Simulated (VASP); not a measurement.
VASP input:

### KPOINTS
```
Automatic mesh
0
Gamma
3 3 3
0 0 0
```

### POSCAR
```
EuS
1
    0.0000000000     5.6407545000     5.6407545000
    5.6407545000     0.0000000000     5.6407545000
    5.6407545000     5.6407545000     0.0000000000
Eu S
1 1
Direct
  0.0000000000   0.0000000000   0.0000000000
  0.5000000000   0.5000000000   0.5000000000
```

**INCAR**
```
SYSTEM = EuS
PREC = Accurate
ENCUT = 400
EDIFF = 1E-6
NELM = 100
ALGO = Normal
LREAL = .FALSE.
LASPH = .TRUE.
ISMEAR = 0
SIGMA = 0.05
GGA = PE
LMAXMIX = 6
LWAVE = .FALSE.
LCHARG = .FALSE.
ISIF = 2
```

POTCAR, in this order: Eu_2 S (PBE.64 set). Program: vasp_std.

The resulting files:

File standard output:
```
 POSCAR found type information on POSCAR EuS
 POSCAR found :  2 types and       2 ions
 Reading from existing POTCAR
 Reading from existing POTCAR
 LDA part: xc-table for (Slater+PW92), standard interpolation
 POSCAR, INCAR and KPOINTS ok, starting setup
 WAVECAR not read
 entering main loop
       N       E                     dE             d eps       ncg     rms          rms(c)
DAV:   1     0.429744384495E+02    0.42974E+02   -0.44260E+03   112   0.687E+02
DAV:   2     0.772170907258E+01   -0.35253E+02   -0.32385E+02   149   0.141E+02
DAV:   3    -0.478944773612E+01   -0.12511E+02   -0.11069E+02   125   0.487E+01
DAV:   4    -0.683411289508E+01   -0.20447E+01   -0.20432E+01   152   0.258E+01
DAV:   5    -0.689095038778E+01   -0.56837E-01   -0.56825E-01   111   0.407E+00    0.577E+00
DAV:   6    -0.210525067707E+01    0.47857E+01   -0.11888E+01   112   0.929E+00    0.315E+00
DAV:   7    -0.204088276868E+01    0.64368E-01   -0.12469E+00   148   0.669E+00    0.167E+00
DAV:   8    -0.211981290088E+01   -0.78930E-01   -0.17506E+00   120   0.266E+00    0.218E+00
DAV:   9    -0.209753306372E+01    0.22280E-01   -0.43443E-02   138   0.176E+00    0.208E+00
DAV:  10    -0.231773570252E+01   -0.22020E+00   -0.32105E-01   136   0.676E-01    0.283E+00
DAV:  11    -0.342331548096E+01   -0.11056E+01   -0.17107E+00   120   0.253E+00    0.433E+00
DAV:  12    -0.231371269427E+01    0.11096E+01   -0.93204E-01   136   0.249E+00    0.373E+00
DAV:  13    -0.269937715123E+01   -0.38566E+00   -0.29695E-01   120   0.115E+00    0.381E+00
DAV:  14    -0.309034966048E+01   -0.39097E+00   -0.15639E-01   144   0.893E-01    0.402E+00
DAV:  15    -0.298664806603E+01    0.10370E+00   -0.30907E-02   120   0.846E-01    0.389E+00
DAV:  16    -0.282290848786E+01    0.16374E+00   -0.30043E-02   120   0.589E-01    0.418E+00
DAV:  17    -0.200882910029E+01    0.81408E+00   -0.60509E+00   141   0.282E+00    0.186E+00
DAV:  18    -0.243626877214E+01   -0.42744E+00   -0.19116E+00   168   0.231E+00    0.301E+00
DAV:  19    -0.249762242530E+01   -0.61354E-01   -0.10133E-01   114   0.103E+00    0.308E+00
DAV:  20    -0.199937920898E+01    0.49824E+00   -0.14832E+00   157   0.205E+00    0.697E-01
DAV:  21    -0.198945020855E+01    0.99290E-02   -0.92233E-02   104   0.863E-01    0.258E-01
DAV:  22    -0.199208376576E+01   -0.26336E-02   -0.13029E-01   160   0.774E-01    0.410E-01
DAV:  23    -0.198888236899E+01    0.32014E-02   -0.34423E-02   130   0.238E-01    0.136E-01
DAV:  24    -0.198928932768E+01   -0.40696E-03   -0.35772E-03   162   0.135E-01    0.121E-01
DAV:  25    -0.199065001100E+01   -0.13607E-02   -0.31533E-02   138   0.164E-01    0.306E-01
DAV:  26    -0.198921952886E+01    0.14305E-02   -0.11741E-02   160   0.132E-01    0.146E-01
DAV:  27    -0.198939460278E+01   -0.17507E-03   -0.17328E-03   140   0.540E-02    0.122E-01
DAV:  28    -0.198949467534E+01   -0.10007E-03   -0.29909E-05   130   0.329E-02    0.126E-01
DAV:  29    -0.198908345970E+01    0.41122E-03   -0.93799E-03   144   0.148E-01    0.184E-01
DAV:  30    -0.198870827907E+01    0.37518E-03   -0.44776E-04   144   0.548E-02    0.140E-01
DAV:  31    -0.198832062465E+01    0.38765E-03   -0.25940E-03   102   0.826E-02    0.448E-02
DAV:  32    -0.198833729516E+01   -0.16671E-04   -0.56807E-04   136   0.713E-02    0.621E-02
DAV:  33    -0.198826218267E+01    0.75112E-04   -0.26911E-04   127   0.342E-02    0.279E-02
DAV:  34    -0.198823792102E+01    0.24262E-04   -0.77849E-05   144   0.355E-02    0.105E-02
DAV:  35    -0.198823234771E+01    0.55733E-05   -0.29899E-05   114   0.240E-02    0.869E-03
DAV:  36    -0.198823108500E+01    0.12627E-05   -0.82375E-06    98   0.827E-03    0.404E-03
DAV:  37    -0.198823133209E+01   -0.24709E-06   -0.10280E-06    80   0.746E-03
   1 F= -.19882313E+01 E0= -.19849241E+01  d E =-.661441E-02
```

### OUTCAR
```
------------------------ aborting loop because EDIFF is reached ----------------------------------------
  FORCE on cell =-STRESS in cart. coord.  units (eV):
  Direction    XX          YY          ZZ          XY          YZ          ZX
  --------------------------------------------------------------------------------------
  Total       -2.4070159     -2.4070159     -2.4070159     -0.0000000     -0.0000000     -0.0000000
  in kB      -10.7435537    -10.7435537    -10.7435537     -0.0000000     -0.0000000     -0.0000000
  external PRESSURE =     -10.7435537 kB  Pullay stress =       0.0000000 kB
  volume of cell :      358.96
      direct lattice vectors                 reciprocal lattice vectors
     0.000000000  5.640754500  5.640754500    -0.088640624  0.088640624  0.088640624
     5.640754500  0.000000000  5.640754500     0.088640624 -0.088640624  0.088640624
     5.640754500  5.640754500  0.000000000     0.088640624  0.088640624 -0.088640624
  FREE ENERGIE OF THE ION-ELECTRON SYSTEM (eV)
  ---------------------------------------------------
  free  energy   TOTEN  =        -1.9882313321 eV

  energy  without entropy=       -1.9816169198  energy(sigma->0) =       -1.98492413
```
(Selected blocks of OUTCAR.)

Task: The run ends quietly. Is anything wrong with it?

Result: The cause: the lattice was typed in bohr, and VASP reads ångström. The run ends without an error. Against the sound run, the energy per atom (σ→0) rises by 4.316 eV/atom; the pressure increases by 1.38 GPa; the band gap drops by 2.13 eV; the volume increases by 570 %. To mend it, correct POSCAR, correct KPOINTS.
POSCAR:
```
EuS
1
    0.0000000000     2.9850000000     2.9850000000
    2.9850000000     0.0000000000     2.9850000000
    2.9850000000     2.9850000000     0.0000000000
Eu S
1 1
Direct
  0.0000000000   0.0000000000   0.0000000000
  0.5000000000   0.5000000000   0.5000000000
```
**KPOINTS**
```
Automatic mesh
0
Gamma
6 6 6
0 0 0
```
The mended run (PBE GGA, plane waves, VASP's PBE PAW potentials (set 64)) converges, and its OSZICAR ends with
```
   1 F= -.10617341E+02 E0= -.10617341E+02  d E =-.311853E-14
```

The compound is EuS in the rock salt structure. The cell was not relaxed at this level. The 4f electrons are frozen in the core of the lanthanide potential, so 4f levels, which can set the real gap, and their magnetism are missing.
